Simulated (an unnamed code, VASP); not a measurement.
# Hf2CO2 in two plane-wave programs, part 2 of 2

Wanted: the spread between two codes on one cell, functional and k mesh. Of the first pair: The structure shown is the start of the unnamed-code relaxation below; VASP solves that cell, so the two are compared at the walk's first step.

VASP 6.6.1 and the unnamed code.

So far: The structure; the unnamed code: relaxation, LDA; VASP: single point, LDA, start cell, pair 1.

**4. Differences**

Known differences besides the potentials themselves: the two LDA forms differ slightly; the unnamed code cuts the interaction across the vacuum, VASP repeats the sheet with a dipole correction (LDIPOL); the data sets hold 68 valence electrons in the unnamed code (on its PAW soft_1 files) and 36 in VASP; the cutoff is 420 eV in the unnamed code and 520 eV in VASP; VASP's log shows a relativistic correction to its local exchange, the unnamed code's none. Total energies have different zeros and are not compared.

Forces (eV/Å; atoms numbered as in POSCAR):

| atom | unnamed code x, y, z | VASP x, y, z |
| --- | --- | --- |
| C1 | 0.000, 0.000, 0.000 | 0.000, 0.000, 0.000 |
| Hf2 | 0.000, 0.000, 1.934 | 0.000, 0.000, 2.059 |
| Hf3 | 0.000, 0.000, -1.934 | 0.000, 0.000, -2.059 |
| O4 | 0.000, 0.000, -0.796 | 0.000, 0.000, -0.943 |
| O5 | 0.000, 0.000, 0.796 | 0.000, 0.000, 0.943 |

The forces differ by 70 meV/Å r.m.s., which is 8.5 % of the r.m.s. force of 0.827 eV/Å (both taken over all components). Where the cell holds vacuum, a pressure given here is an average over it and none of the material.

**5. What the set-up changes**

Further runs change the set-up of one program: the unnamed code's method, potentials or start, or VASP's data sets, cutoff or form of LDA. The table gives that difference for each run.

```csv
run,r.m.s. force difference (meV/Å)
as above,70
"VASP with the data sets C, Hf_sv and O",39
```

**6. The unnamed code: relaxation, LDA**

This run makes the geometry at which the two programs are then compared.

The structure compared here is the end of the unnamed-code relaxation.

This is the run of step 2 again, met here at its other cell.

**7. VASP: single point, LDA, relaxed cell, pair 2**

The same cell, functional (in two slightly different forms), mesh and smearing now go to VASP, with its own data sets.

INCAR

```
SYSTEM = Hf2CO2
PREC = Accurate
ENCUT = 520
EDIFF = 1E-06
NELM = 120
ISMEAR = -1
SIGMA = 0.02
LREAL = .FALSE.
ALGO = Normal
GGA = CA
NBANDS = 24
LASPH = .TRUE.
LORBIT = 11
LWAVE = .FALSE.
LCHARG = .FALSE.
ISIF = 2
LDIPOL = .TRUE.
IDIPOL = 3
DIPOL = 0.5 0.5 0.5
LVHAR = .TRUE.
GGA_COMPAT = .FALSE.
EFERMI = MIDGAP
NELMDL = -8
KPAR = 2
```

POSCAR

```
Hf2CO2
1.0
    3.2195985541      0.0000000000      0.0000000000
   -1.6097992771      2.7882541378      0.0000000000
    0.0000000000      0.0000000000     36.2000000000
C Hf O
1 2 2
Direct
    0.0000000000      0.0000000000      0.5000000000
    0.3333333333      0.6666666667      0.5375466307
    0.6666666667      0.3333333333      0.4624533693
    0.6666666667      0.3333333333      0.5627994328
    0.3333333333      0.6666666667      0.4372005672
```

KPOINTS

```
Automatic mesh
0
Gamma
9 9 1
0 0 0
```

The projector-augmented-wave data sets are C, Hf_pv and O (LDA family, release 64).

Run with:

```sh
$ mpirun -np 2 vasp_std
```

Numbers of over 12 decimals in the logs are rounded to 6 here.

Log:

```text
[... set-up lines as in an earlier step ...]
 entering main loop
       N       E                     dE             d eps       ncg     rms          rms(c)
DAV:   1     0.249593858486E+03    0.24959E+03   -0.17350E+04   744   0.115E+03
DAV:   2    -0.278654942381E+02   -0.27746E+03   -0.26575E+03   824   0.262E+02
DAV:   3    -0.630639601946E+02   -0.35198E+02   -0.34959E+02   736   0.918E+01
DAV:   4    -0.638756814068E+02   -0.81172E+00   -0.80895E+00   744   0.158E+01
[...]
DAV:  27    -0.548564239696E+02   -0.33818E-05   -0.28871E-07   496   0.349E-03    0.830E-04
DAV:  28    -0.548564255293E+02   -0.15597E-05   -0.13653E-07   456   0.217E-03    0.358E-03
DAV:  29    -0.548564261450E+02   -0.61567E-06   -0.43574E-08   440   0.118E-03
   1 F= -.54856426E+02 E0= -.54856426E+02  d E =-.311413E-11
```

Parts of OUTCAR (step 7):

```text
  Total       -0.4943057     -0.4943057     -0.3820549      0.0000000      0.0000000      0.0000000
  in kB       -2.4370453     -2.4370453     -1.8836216      0.0000000      0.0000000      0.0000000
  external PRESSURE =      -2.2525707 kB  Pullay stress =       0.0000000 kB

 POSITION                                       TOTAL-FORCE (eV/Angst)
 -----------------------------------------------------------------------------------
      0.00000      0.00000     18.10000         0.000000      0.000000      0.000000
     -0.00000      1.85884     19.45919         0.000000     -0.000000      0.123069
      1.60980      0.92942     16.74081        -0.000000      0.000000     -0.123069
      1.60980      0.92942     20.37334         0.000000     -0.000000     -0.145779
     -0.00000      1.85884     15.82666        -0.000000      0.000000      0.145779
 -----------------------------------------------------------------------------------
    total drift:                                0.000000     -0.000000      0.000000

  FREE ENERGIE OF THE ION-ELECTRON SYSTEM (eV)
  ---------------------------------------------------
  free  energy   TOTEN  =       -54.8564261450 eV

  energy  without entropy=      -54.8564261450  energy(sigma->0) =      -54.85642614

[... 1 part as in an earlier step ...]

[... 2 further parts left out ...]
[key lines of the parts left out:]
E-fermi :  -3.1692
```

**8. Side by side**

What differs besides the data sets and the points named for the pairs above, as far as they apply: the data sets hold 68 valence electrons in the unnamed code (on its PAW soft_1 files) and 36 in VASP. Total energies have different zeros and are not compared.

Both answers:

```csv
quantity,unnamed code,VASP,difference
gap on the k mesh (eV),0.928,0.968,-0.039
```

Forces (eV/Å; atoms numbered as in POSCAR):

| atom | unnamed code x, y, z | VASP x, y, z |
| --- | --- | --- |
| C1 | 0.000, 0.000, 0.000 | 0.000, 0.000, 0.000 |
| Hf2 | 0.000, 0.000, 0.000 | 0.000, 0.000, 0.123 |
| Hf3 | 0.000, 0.000, 0.000 | 0.000, 0.000, -0.123 |
| O4 | 0.000, 0.000, 0.000 | 0.000, 0.000, -0.146 |
| O5 | 0.000, 0.000, 0.000 | 0.000, 0.000, 0.146 |

The forces differ by 70 meV/Å r.m.s., where the r.m.s. force is 0.000 eV/Å in the unnamed code and 0.070 eV/Å in VASP: the atoms lie near their places of rest in the unnamed code, so a percentage would say little (all taken over all components). A gap on the mesh is an upper bound, since the band edges may lie between its points; neither run holds spin-orbit coupling, which can move the band edges of a compound of Hf. Where the cell holds vacuum, a pressure given here is an average over it and none of the material.

**9. Outcome**

```yaml
r_m_s_force_difference_single_point_lda_start_cell_pair_1: 8.5 % of the r.m.s. force
r_m_s_force_difference_single_point_lda_relaxed_cell_pair_2: 70 meV/Å
```

What this shows: The r.m.s. force difference is 70 meV/Å (single point, LDA, relaxed cell, pair 2), beyond the 12 meV/Å picked in this series as the mark of a large difference. The data sets hold unlike numbers of valence electrons (68 in the unnamed code and 36 in VASP), so part of the differences may come from the potentials. Single point, LDA, start cell, pair 1, VASP with the data sets C, Hf_sv and O: r.m.s. force difference goes from 70 to 39 meV/Å. What causes the difference of the single point, LDA, relaxed cell, pair 2 pair stays open here. Such differences can come from data sets, numerical settings and the points named under the comparisons, not from the functional's error against experiment.

[Lines on the potential files, build, host, timing and source positions are cut from VASP's logs without a mark.]

[Logs are printed without paths, hosts, clocks, repeated set-up lines and the standing remarks that a program may print on its own settings, such as how far it seeks lower states.]

[Hosts, paths, dates, database ids (printed as entryN), source tags and the programs' standing remarks are cut or masked in the printed files.]

[VASP runs that did not converge can be left out without a line of their own.]
